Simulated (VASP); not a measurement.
**From VASP inputs to the unnamed code: TlF (distorted rocksalt)**

INCAR

```
NELM = 120
NSW = 0
LASPH = .TRUE.
LWAVE = .FALSE.
LREAL = .FALSE.
GGA = CA
LCHARG = .FALSE.
ENCUT = 520
IBRION = -1
SIGMA = 0.02
NBANDS = 17
PREC = Accurate
ISIF = 2
EDIFF = 1E-7
ISMEAR = -1
```

KPOINTS

```
KPOINTS created by Atomic Simulation Environment
0
Gamma
6 6 6
0 0 0
```

POSCAR

```
Tl F
 1.0000000000000000
    -0.0061000000000000    2.7484000000000002    2.6549000000000000
     2.7852999999999999   -0.1215000000000000    2.7703000000000002
     2.7046000000000001    2.7831000000000001   -0.0407000000000000
 Tl  F
   1   1
Cartesian
  2.6590133100000002  5.2831359400000002  2.4624030299999999
  2.9535513099999999  2.9346313400000001  2.7141324700000000
```

VASP ran with the recommended LDA PAW datasets (20 valence electrons in the cell).

**Question.** Translate these files to an unnamed-code input.

**Answer.** 

```yaml
crystal:
  lattice:
    - [-0.0061, 2.7484, 2.6549]
    - [2.7853, -0.1215, 2.7703]
    - [2.7046, 2.7831, -0.0407]
  atoms:
    - { symbol: Tl, position: [0.9337, 0.0084, 0.9766] }
    - { symbol: F, position: [0.5069, 0.5024, 0.5758] }
kpoints:
  mp_grid: { grid: [6, 6, 6] }
hamiltonian:
  xc: lda
scf:
  occupations: { method: fermi_dirac, width: 0.02 }
  n_extra_bands: 4
output:
  forces: true
  stress: true
  eigenvalues: true
```

Other inputs would serve too.

```tsv
	VASP	unnamed code
gap between bands v and c on the k mesh	1.99 eV	2.03 eV
least direct gap on the k mesh	1.99 eV	2.03 eV
pressure	-0.3 GPa	-0.3 GPa
largest force	0.40 eV/Å	0.38 eV/Å
```

Datasets and cutoffs are each program's own. VASP's cell holds 20 valence electrons and the unnamed code's 20. LDA means the Perdew–Zunger form with relativistic exchange in VASP and the Perdew–Wang form in the unnamed code. The unnamed code's stress includes a Pulay correction; VASP's doesn't.

Timing: the LDA single point behind this (2 atoms in its input) needed 57 s on one MPI rank of Intel Xeon Platinum 8488C. Command: `mpirun -np 1 vasp_std`. The host was shared, so the time is rough.
